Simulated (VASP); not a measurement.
Data:

```
CELL_PARAMETERS angstrom
      0.00000     3.23359     3.23359
      3.23359     0.00000     3.23359
      3.23359     3.23359     0.00000
ATOMIC_POSITIONS crystal
  Sn 0.00000 0.00000 0.00000
  Sn 0.25000 0.25000 0.25000
```

Method: r2SCAN+rVV10, VASP's PBE PAW potentials (set 64) (plane waves; VASP). Run with 520 eV cut-off, 10×10×10 Γ-centred mesh, first-order Methfessel-Paxton smearing of 0.10 eV, potentials Sn_d.

Unless said otherwise, spin-orbit coupling is left out, though it shifts the bands of the heavy elements here.

Problem. Predict the energy per atom (σ→0), pressure, band gap (on the k-mesh) with the smallest direct gap where there is one.

Solution. 
| Quantity | Value |
|---|---|
| band gap (on the k-mesh) | none (metal, semimetal or under 0.01 eV) |
| energy per atom (σ→0) | -24.335 eV/atom |
| pressure | 1.51 GPa |

Of the energy, only differences to runs with the same potentials and settings are physical.

The compound is Sn in the diamond structure, grey tin, stable below 13 °C. This cell is one point of a volume scan, at 0.97 of the reference volume.
